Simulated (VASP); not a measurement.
VASP runs on GaSe (space group P6_3/mmc) share one base input (revPBE GGA, plane waves, VASP's PBE PAW potentials (set 64)) and change the settings named in each case.

### KPOINTS
```
Regular mesh
0
gamma
5 5 1
0 0 0
```

### POSCAR
```
GaSe
16.525610
  0.2282862781   0.0000000000   0.0000000000
 -0.1141431390   0.1977016885   0.0000000000
  0.0000000000   0.0000000000   1.0000000000
Ga Se
4 4
Cart
 -0.0000001141   0.1318011915   0.1761400000
  0.1141432532   0.0659004969   0.8238600000
  0.1141432532   0.0659004969   0.6761400000
 -0.0000001141   0.1318011915   0.3238600000
 -0.0000001141   0.1318011915   0.6061300000
  0.1141432532   0.0659004969   0.3938700000
  0.1141432532   0.0659004969   0.1061300000
 -0.0000001141   0.1318011915   0.8938700000
```

### INCAR
```
! general
SYSTEM  = GaSe
PREC    = Accurate
ENCUT   = 300   ! plane-wave cut-off (eV)
LREAL   = .False.   ! projection in real space or not
LASPH   = .True.   ! aspherical one-centre terms

! electronic loop
EDIFF   = 1E-6
NELM    = 100
ALGO    = Normal
LMAXMIX = 4

! smearing
ISMEAR  = 0   ! Gaussian
SIGMA   = 0.01   ! width (eV)

! functional
GGA     = RE   ! revPBE

! ions
ISIF    = 2   ! forces and stress, cell fixed

! output
LWAVE   = .False.
LCHARG  = .False.
```

POTCAR, in this order: Ga_d Se (PBE.64 set). Program: vasp_std.

```
change                        E(σ→0) (eV/atom)  pressure (GPa)
----------------------------  ----------------  --------------
base run                               -3.4906            3.63
EDIFF = 1E-02                          -3.4905            3.73
KPOINTS 3×3×1 Γ-centred mesh           -3.3880            4.80
IVDW = 10                              -3.9400           -0.85
GGA = 91                               -3.8019               …
ISYM = 0                               -3.4906            3.63
```

Q: Fill in the missing entries.

A: 
- GGA = 91, pressure (GPa): 2.24

Energies of different potentials or functionals have different zeros.  At 300 eV the pressure can carry a Pulay error.

Left out are runs that ran out of time, are held back, or changed the cell or the kind of run, fixed moments of cells without a moment, rows past the twelfth, gaps on odd meshes, pressures of charged cells and columns that move by less than the noise.

The structure comes from a computed database's GaSe entry. The cell was not relaxed at this level.
